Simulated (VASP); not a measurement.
# Li16H3C in VASP: a series of runs

The runs below take Li16H3C through single point, with PBE+D3(BJ).

Program: VASP 6.6.1. These are calculated values, not measurements. Logs are shortened: lines on timing, memory, paths and dates and some standing lists are left out, and cuts for length are marked.

## 1. The cell of the first run

The cell holds a slab with vacuum, 20 atoms: a = 6.980 Å, b = 6.045 Å, c = 18.403 Å, α = 90.00°, β = 90.00°, γ = 54.74°.

## 2. Single point, PBE+D3(BJ)

File INCAR:

```
ALGO = Normal
EDIFF = 1E-6
ENCUT = 520
GGA = PE
ISIF = 2
ISMEAR = 0
IVDW = 12
LASPH = T
LCHARG = F
LREAL = Auto
LWAVE = F
NBANDS = 44
NELM = 60
PREC = Accurate
SIGMA = 0.05
```

File KPOINTS:

```
k-points
0
Gamma
  3 3 1
```

File POSCAR:

```
Li16H3C
1.0
    6.9800000000      0.0000000000      0.0000000000
    3.4900000000      4.9356050000      0.0000000000
    0.0000000000      0.0000000000     18.4034080000
Li C H
16 1 3
Direct
   -0.2500000000      0.5000000000      0.0543378000
    0.2500000000      0.5000000000      0.0543378000
   -0.2500000000      1.0000000000      0.0543378000
    0.2500000000      1.0000000000      0.0543378000
    0.0347142904     -0.0705107537      0.1722935851
    0.5239203847     -0.0462269450      0.1748945142
    0.0122974559      0.4426074960      0.1748602688
    0.5441844621      0.4445574946      0.1752332380
   -0.2483549724      0.4998726218      0.3072605163
    0.2510542005      0.4957271162      0.2890383198
   -0.2420747164      1.0159231845      0.2930480217
    0.2282512729      1.0130653166      0.2927742794
   -0.0013707077      0.0050180064      0.4242350310
    0.5108837202     -0.0218099663      0.4039100418
    0.0354606154      0.5310795370      0.4253078254
    0.4356389276      0.5292976452      0.4247229912
    0.1587543725      0.6858578655      0.5050643280
    0.0834875221      0.5881914678      0.5323458568
    0.3324775658      0.5853522834      0.5320063878
    0.0579744474      0.8902658844      0.5305658048
```

Potentials or basis: VASP PAW PBE potentials, release 64 (Li_sv, C, H).

Run with:

```
$ cat potpaw_PBE.64/Li_sv/POTCAR potpaw_PBE.64/C/POTCAR potpaw_PBE.64/H/POTCAR > POTCAR
$ mpirun -np 1 vasp_std > vasp.out
```

OUTCAR:

```text
EDIFF = 1E-6
   ENCUT = 520
   GGA = PE
   ISIF = 2
   ISMEAR = 0
   IVDW = 12
   LASPH = T
   LREAL = Auto
   NELM = 60
   PREC = Accurate
 IVDW          = 12

 ion  position               nearest neighbor table
   1  0.750  0.500  0.054-
   2  0.250  0.500  0.054-
   3  0.750  0.000  0.054-
   4  0.250  0.000  0.054-
   5  0.035  0.929  0.172-
   6  0.524  0.954  0.175-
   7  0.012  0.443  0.175-
   8  0.544  0.445  0.175-
   9  0.752  0.500  0.307-
  10  0.251  0.496  0.289-
  11  0.758  0.016  0.293-
  12  0.228  0.013  0.293-
  13  0.999  0.005  0.424-  17 2.17
  14  0.511  0.978  0.404-
  15  0.035  0.531  0.425-  17 2.17
  16  0.436  0.529  0.425-  17 2.17
  17  0.159  0.686  0.505-  19 1.11  18 1.11  20 1.11  13 2.17  15 2.17  16 2.17
  18  0.083  0.588  0.532-  17 1.11
  19  0.332  0.585  0.532-  17 1.11
  20  0.058  0.890  0.531-  17 1.11

  LATTYP: Found a base centered orthorhombic cell.
 ALAT       =     6.9800000000
 B/A-ratio  =     1.4142134670
 C/A-ratio  =     2.6365914040

  Lattice vectors:

 A1 = (   3.4900000000,  -4.9356050000,   0.0000000000)
 A2 = (   3.4900000000,   4.9356050000,   0.0000000000)
 A3 = (   0.0000000000,   0.0000000000,  18.4034080000)

Analysis of symmetry for initial positions (statically):
=====================================================================
 Subroutine PRICEL returns:
 Original cell was already a primitive cell.

 Routine SETGRP: Setting up the symmetry group for a
 base centered orthorhombic supercell.

 Subroutine GETGRP returns: Found  1 space group operations
 (whereof  1 operations were pure point group operations)
 out of a pool of  8 trial point group operations.

The static configuration has the point symmetry C_1 .

Analysis of symmetry for dynamics (positions and initial velocities):
=====================================================================
 Subroutine PRICEL returns:
 Original cell was already a primitive cell.

 Routine SETGRP: Setting up the symmetry group for a
 base centered orthorhombic supercell.

 Subroutine GETGRP returns: Found  1 space group operations
 (whereof  1 operations were pure point group operations)
 out of a pool of  8 trial point group operations.

The dynamic configuration has the point symmetry C_1 .

 Subroutine INISYM returns: Found  1 space group operations
[... 115 lines left out ...]
   EDIFFG = 0.1E-04   stopping-criterion for IOM
   NSW    =      0    number of steps for IOM
   IBRION =     -1    ionic relax: 0-MD 1-quasi-New 2-CG
   NFREE  =      0    steps in history (QN), initial steepest desc. (CG)
   ISIF   =      2    stress and relaxation
   ISYM   =      2    0-nonsym 1-usesym 2-fastsym
   POTIM  = 0.5000    time-step for ionic-motion
   TEBEG  =    0.0;   TEEND  =   0.0 temperature during run
   PSTRESS=    0.0 pullay stress
   NELECT =      55.0000    total number of electrons
   NUPDOWN=      -1.0000    fix difference up-down
   EMIN   =  10.00;   EMAX   =-10.00  energy-range for DOS
   EFERMI =   0.00;   METHOD = LEGACY
   ISMEAR =     0;   SIGMA  =   0.05  broadening in eV -4-tet -1-fermi 0-gaus
   EFERMI_NEDOS =   21; number of points for ismear=-14 and -15
   IALGO  =     38    algorithm
   IMIX   =      4    mixing-type and parameters
     AMIX     =   0.40;   BMIX     =  1.00
     AMIX_MAG =   1.60;   BMIX_MAG =  1.00
  volume/ion in A,a.u.               =      31.70       213.92
  Fermi-wavevector in a.u.,A,eV,Ry     =   0.724710  1.369504  7.145846  0.525205
  Thomas-Fermi vector in A             =   1.815248
   LORBIT       =      0    0 simple, 1 ext, 2 COOP (PROOUT), +10 PAW based schemes
   GGA     = PE    functional components
   LHFCALC =     F    Hartree Fock is set to
   AEXX    =    0.0000 exact exchange contribution
   IVDW    =    12    specifies the selected vdW correction
   LEPSILON=     F    determine dielectric tensor
   LRPA    =     F    only Hartree local field effects (RPA)
 non-spin polarized calculation
 Gauss-broadening in eV      SIGMA  =   0.05
  energy-cutoff  :      520.00
  volume of cell :      634.01
 maximum number of plane-waves:     17087
 NGX is ok and might be reduce to    54
   NGX = 25   NGY = 23   NGZ = 69

 number of electron      54.9999952 magnetization

 Free energy of the ion-electron system (eV)
  ---------------------------------------------------
  ext. energy  EPLUGINS =         0.00000000
  ---------------------------------------------------
  free energy    TOTEN  =       -48.57115826 eV

  energy without entropy =      -48.56131757  energy(sigma->0) =      -48.56623792

 E-fermi :  -0.9248     XC(G=0):  -4.6427

 val. band max:       -0.9471441345   @ k =  -0.3333   0.3333   0.0000
 cond. band min:      -0.8615329899   @ k =   0.3333   0.3333   0.0000
 fundamental gap:      0.0856111445
 Fermi energy:        -0.9248030966

 k-point     1 :       0.0000    0.0000    0.0000
  band No.  band energies     occupation
      1     -47.9835      2.00000
      2     -47.9494      2.00000
      3     -47.8480      2.00000
      4     -47.8423      2.00000
      5     -47.8384      2.00000
      6     -47.6326      2.00000
[... 199 lines left out ...]
     38       1.6398      0.00000
     39       1.8251      0.00000
 [bands above 39 left out]

------------------------ aborting loop because EDIFF is reached ----------------------------------------

 Edisp (eV)   -2.34386

 E8    (eV) :    -0.9851

  FORCE on cell =-STRESS in cart. coord.  units (eV):
  Direction    XX          YY          ZZ          XY          YZ          ZX
  --------------------------------------------------------------------------------------
  -------------------------------------------------------------------------------------
  Total      -2.57874    -1.67712    -0.27896     0.00255    -0.00352    -0.00493
  in kB      -6.51664    -4.23820    -0.70496     0.00643    -0.00889    -0.01247
  external pressure =       -3.82 kB  Pullay stress =        0.00 kB

 VOLUME and BASIS-vectors are now :
 -----------------------------------------------------------------------------
  energy-cutoff  :      520.00
  volume of cell :      634.01
      direct lattice vectors                 reciprocal lattice vectors
     6.980000000  0.000000000  0.000000000     0.143266476 -0.101304703  0.000000000
     3.490000000  4.935605000  0.000000000     0.000000000  0.202609407  0.000000000
     0.000000000  0.000000000 18.403408000     0.000000000  0.000000000  0.054337762

 POSITION                                       TOTAL-FORCE (eV/Angst)
 -----------------------------------------------------------------------------------
      6.98000      2.46780      1.00000        -0.002031      0.011912     -0.069185
      3.49000      2.46780      1.00000         0.000361     -0.050184      0.057821
      5.23500      0.00000      1.00000        -0.030476      0.016352     -0.002330
      1.74500      0.00000      1.00000         0.031290      0.016903      0.001491
      3.48622      4.58759      3.17079         0.000616      0.005382      0.005288
      6.98563      4.70745      3.21866         0.000919      0.003914      0.004401
[... 12 lines left out ...]
      4.36357      2.88907      9.79073         0.021709     -0.011451      0.007529
      3.51169      4.39400      9.76422        -0.000281      0.017348      0.004944
 -----------------------------------------------------------------------------------
    total drift:                                0.005637      0.008480     -0.019884

  FREE ENERGIE OF THE ION-ELECTRON SYSTEM (eV)
  ---------------------------------------------------
  free  energy   TOTEN  =       -50.9150161234 eV

  energy  without entropy=      -50.9051754364  energy(sigma->0) =      -50.91009578
```

OSZICAR:

```text
N       E                     dE             d eps       ncg     rms          rms(c)
DAV:   1     0.330469044129E+03    0.33047E+03   -0.24590E+04   480   0.111E+03
DAV:   2     0.356009133660E+02   -0.29487E+03   -0.27850E+03   496   0.308E+02
DAV:   3    -0.240723918632E+02   -0.59673E+02   -0.58942E+02   684   0.903E+01
[... 13 lines left out ...]
DAV:  17    -0.485711037421E+02   -0.45240E-03   -0.10034E-04   424   0.257E-02    0.375E-03
DAV:  18    -0.485711466631E+02   -0.42921E-04   -0.18441E-05   560   0.115E-02    0.222E-03
DAV:  19    -0.485711562278E+02   -0.95646E-05   -0.20565E-06   464   0.485E-03    0.803E-04
DAV:  20    -0.485711577934E+02   -0.15657E-05   -0.48868E-07   408   0.261E-03    0.435E-04
DAV:  21    -0.485711582611E+02   -0.46769E-06   -0.17566E-07   376   0.176E-03
   1 F= -.50915016E+02 E0= -.50910096E+02  d E =-.984069E-02
```

stdout:

```text
POSCAR found type information on POSCAR LiC H
 POSCAR found :  3 types and      20 ions
 scaLAPACK will be used
 LDA part: xc-table for (Slater+PW92), standard interpolation
 POSCAR, INCAR and KPOINTS ok, starting setup
 FFT: planning ... GRIDC
 FFT: planning ... GRID_SOFT
 FFT: planning ... GRID
 WAVECAR not read
 entering main loop
```

Wall time 4.4 min (1 thread of Intel Xeon 6975P-C (Granite Rapids), shared host); peak memory 0.71 GiB.

What came out:

```yaml
Free_energy: -50.9150 eV
Largest_force: 0.077 eV/Å
Band_gap_on_the_k_mesh: zero (an odd number of electrons rules out a gap without spin polarisation)
Dispersion_energy_per_atom: -0.117 eV
```

Forces in eV/Å, atoms in the order of the input:
```
Li  -0.002  0.012 -0.069
Li   0.000 -0.050  0.058
Li  -0.030  0.016 -0.002
Li   0.031  0.017  0.001
Li   0.001  0.005  0.005
Li   0.001  0.004  0.004
Li   0.000 -0.004 -0.001
Li  -0.003 -0.002  0.000
Li   0.001  0.007 -0.002
Li   0.001  0.004  0.005
Li   0.001  0.000  0.002
Li   0.002 -0.002 -0.002
Li   0.002  0.002 -0.006
Li   0.000  0.001 -0.001
Li  -0.008 -0.007 -0.003
Li   0.005 -0.005 -0.001
C   -0.001  0.008 -0.008
H   -0.022 -0.012  0.008
H    0.022 -0.011  0.008
H    0.000  0.017  0.005
```

Levels at points of the mesh, in eV from the Fermi level:
```csv
k point,band 25,band 26,band 27,band 28,band 29,band 30
"(0.00, 0.00, 0.00)",-0.16,-0.07,0.12,0.14,0.23,0.25
```

Caveat: the k points lie up to 0.37 Å⁻¹ apart, too coarse for converged energies and pressures of a metal; the cutoff is under 1.25 times the usual one of these potentials, so pressure, stress and relaxed cells hold a basis-set (Pulay) error; there is no dipole correction, which matters where the two faces differ.

## 3. Single point, PBE+D3(BJ)

File INCAR:

```
SYSTEM = Li16H3C
  PREC = Accurate
  ENCUT = 520
  EDIFF = 1E-7
  ISMEAR = 0
  SIGMA = 0.05
  LREAL = Auto
  LASPH = .TRUE.
  NELM = 100
  ALGO = Normal
  ISIF = 2
  LWAVE = .FALSE.
  LCHARG = .TRUE.
  GGA = PE
  IVDW = 12
  LELF = .TRUE.
  LVHAR = .TRUE.
  NBANDS = 44
```

File KPOINTS:

```
regular mesh
0
G
  3 3 1
  0 0 0
```

File POSCAR:

```
Li16H3C
1.0
    6.9800000000      0.0000000000      0.0000000000
    3.4900000000      4.9356050000      0.0000000000
    0.0000000000      0.0000000000     18.4034080000
Li C H
16 1 3
Direct
   -0.2499999493      0.4999998987      0.0543378161
    0.2500000507      0.4999998987      0.0543378161
   -0.2500000000      1.0000000000      0.0543378161
    0.2500000000      1.0000000000      0.0543378161
    0.0347142362     -0.0705107074      0.1722935774
    0.5239203553     -0.0462269570      0.1748945087
    0.0122973749      0.4426075425      0.1748602759
    0.5441844528      0.4445574555      0.1752332503
   -0.2483549546      0.4998726600      0.3072605357
    0.2510542306      0.4957270689      0.2890383129
   -0.2420748185      1.0159232759      0.2930480050
    0.2282513204      1.0130652676      0.2927743057
   -0.0013707614      0.0050180272      0.4242350113
    0.5108837413     -0.0218098896      0.4039100258
    0.0354606429      0.5310795738      0.4253078560
    0.4356390103      0.5292976241      0.4247229644
    0.1587542555      0.6858579647      0.5050643337
    0.0834874785      0.5881915186      0.5323458568
    0.3324775485      0.5853523530      0.5320064088
    0.0579744824      0.8902659350      0.5305658061
```

Potentials or basis: VASP PAW PBE potentials, release 64 (Li_sv, C, H).

Run with:

```
$ cat potpaw_PBE.64/Li_sv/POTCAR potpaw_PBE.64/C/POTCAR potpaw_PBE.64/H/POTCAR > POTCAR
$ mpirun -np 1 vasp_std > vasp.out
```

Wall time 4.2 min (1 thread of Intel Xeon 6975P-C (Granite Rapids), shared host); peak memory 0.72 GiB.

The run converged. Its results:

```
Free energy                : -50.9150 eV
Largest force              : 0.077 eV/Å
Band gap on the k mesh     : zero (an odd number of electrons rules out a gap without spin polarisation)
Dispersion energy per atom : -0.117 eV
```

Forces in eV/Å, atoms in the order of the input:
```
Li  -0.002  0.012 -0.069
Li   0.000 -0.050  0.058
Li  -0.030  0.016 -0.002
Li   0.031  0.017  0.001
Li   0.001  0.005  0.005
Li   0.001  0.004  0.004
Li   0.000 -0.004 -0.001
Li  -0.003 -0.002  0.000
Li   0.001  0.007 -0.002
Li   0.001  0.004  0.005
Li   0.001  0.000  0.002
Li   0.002 -0.002 -0.002
Li   0.002  0.002 -0.006
Li   0.000  0.001 -0.001
Li  -0.008 -0.007 -0.003
Li   0.005 -0.005 -0.001
C   -0.001  0.008 -0.008
H   -0.022 -0.012  0.008
H    0.022 -0.011  0.007
H    0.000  0.017  0.005
```

Levels at points of the mesh, in eV from the Fermi level:
| k point | band 25 | band 26 | band 27 | band 28 | band 29 | band 30 |
| --- | --- | --- | --- | --- | --- | --- |
| (0.00, 0.00, 0.00) | -0.16 | -0.07 | 0.12 | 0.14 | 0.23 | 0.25 |

Caveat: the k points lie up to 0.37 Å⁻¹ apart, too coarse for converged energies and pressures of a metal; the cutoff is under 1.25 times the usual one of these potentials, so pressure, stress and relaxed cells hold a basis-set (Pulay) error; there is no dipole correction, which matters where the two faces differ.

The gap in the log of VASP goes by the Fermi energy; the results here count the filled bands.